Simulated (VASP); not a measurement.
VASP input:

INCAR:
```
SYSTEM = CoAl
PREC = Accurate
ENCUT = 400
EDIFF = 1E-6
NELM = 100
ALGO = Normal
LREAL = .FALSE.
LASPH = .TRUE.
ISMEAR = 1
SIGMA = 0.1
GGA = PE
LMAXMIX = 4
LWAVE = .FALSE.
LCHARG = .FALSE.
ISIF = 2
IBRION = 2
NSW = 0
EDIFFG = -0.01
```

File KPOINTS:
```
Automatic mesh
0
Gamma
10 10 10
0 0 0
```

POSCAR:
```
CoAl
1
    2.8600000000     0.0000000000     0.0000000000
    0.0000000000     2.8600000000     0.0000000000
    0.0000000000     0.0000000000     2.8600000000
Al Co
1 1
Direct
  0.5419580420   0.5174825175   0.5000000000
  0.0000000000   0.0000000000   0.0000000000
```

POTCAR, in this order: Al Co (PBE.64 set). Program: vasp_std.

Output

standard output:
```
 POSCAR found type information on POSCAR AlCo
 POSCAR found :  2 types and       2 ions
 Reading from existing POTCAR
 Reading from existing POTCAR
 LDA part: xc-table for (Slater+PW92), standard interpolation
 POSCAR, INCAR and KPOINTS ok, starting setup
 WAVECAR not read
 entering main loop
       N       E                     dE             d eps       ncg     rms          rms(c)
DAV:   1     0.309044621988E+02    0.30904E+02   -0.45891E+03  6392   0.102E+03
DAV:   2    -0.125023531968E+02   -0.43407E+02   -0.40915E+02  6272   0.176E+02
DAV:   3    -0.135526645199E+02   -0.10503E+01   -0.10407E+01  7416   0.356E+01
DAV:   4    -0.135714462321E+02   -0.18782E-01   -0.18776E-01  7586   0.433E+00
DAV:   5    -0.135720213634E+02   -0.57513E-03   -0.57512E-03  7264   0.747E-01    0.124E+01
DAV:   6    -0.163648953948E+02   -0.27929E+01   -0.71638E+01  7126   0.126E+02    0.175E+01
DAV:   7    -0.119498465468E+02    0.44150E+01   -0.31806E+01  6852   0.800E+01    0.181E+00
DAV:   8    -0.119437378458E+02    0.61087E-02   -0.22403E-01  6520   0.398E+00    0.117E+00
DAV:   9    -0.119298105564E+02    0.13927E-01   -0.47172E-02  7478   0.311E+00    0.309E-01
DAV:  10    -0.119294281356E+02    0.38242E-03   -0.10341E-03  7678   0.411E-01    0.139E-01
DAV:  11    -0.119294091376E+02    0.18998E-04   -0.56226E-05  8030   0.743E-02    0.321E-02
DAV:  12    -0.119294074975E+02    0.16401E-05   -0.37405E-06  6846   0.156E-02    0.958E-03
DAV:  13    -0.119294069630E+02    0.53450E-06   -0.99003E-07  3432   0.128E-02
   1 F= -.11929407E+02 E0= -.11929956E+02  d E =0.164828E-02
```

File OUTCAR:
```
------------------------ aborting loop because EDIFF is reached ----------------------------------------
  FORCE on cell =-STRESS in cart. coord.  units (eV):
  Direction    XX          YY          ZZ          XY          YZ          ZX
  --------------------------------------------------------------------------------------
  Total       -0.1627225     -0.0802891     -0.0610604      0.1436794      0.0000000      0.0000000
  in kB      -11.1444864     -5.4988121     -4.1818869      9.8402662      0.0000000      0.0000000
  external PRESSURE =      -6.9417285 kB  Pullay stress =       0.0000000 kB
  volume of cell :       23.39
      direct lattice vectors                 reciprocal lattice vectors
     2.860000000  0.000000000  0.000000000     0.349650350  0.000000000  0.000000000
     0.000000000  2.860000000  0.000000000     0.000000000  0.349650350  0.000000000
     0.000000000  0.000000000  2.860000000     0.000000000  0.000000000  0.349650350
 POSITION                                       TOTAL-FORCE (eV/Angst)
 -----------------------------------------------------------------------------------
      1.55000      1.48000      1.43000        -0.854262     -0.369045      0.000000
      0.00000      0.00000      0.00000         0.854262      0.369045      0.000000
 -----------------------------------------------------------------------------------
    total drift:                                0.000007     -0.000002     -0.000000
  FREE ENERGIE OF THE ION-ELECTRON SYSTEM (eV)
  ---------------------------------------------------
  free  energy   TOTEN  =       -11.9294069630 eV

  energy  without entropy=      -11.9310552391  energy(sigma->0) =      -11.92995639
```
(Selected blocks of OUTCAR.)

Read input and log: which fault does this run have?
A. a hybrid functional was run with ALGO = VeryFast
B. NSW = 0, so the ions never move
C. the lattice vectors carry noise near SYMPREC
D. NSW is too small for the relaxation to finish

B, NSW = 0, so the ions never move. The run ends without an error. Against the sound run, the energy per atom (σ→0) rises by 0.030 eV/atom; the pressure rises by 1.26 GPa; the largest force rises by 0.923 eV/Å.

To mend it, set NSW = 40.

The mended run (PBE GGA, plane waves, VASP's PBE PAW potentials (set 64)) converges, and its OSZICAR ends with
```
   7 F= -.11989492E+02 E0= -.11990033E+02  d E =-.121082E-04
```

The compound is CoAl in the CsCl type structure. The cell was not relaxed at this level, atoms are displaced from their ideal sites. The run is not spin-polarised, so no magnetic state was tried.
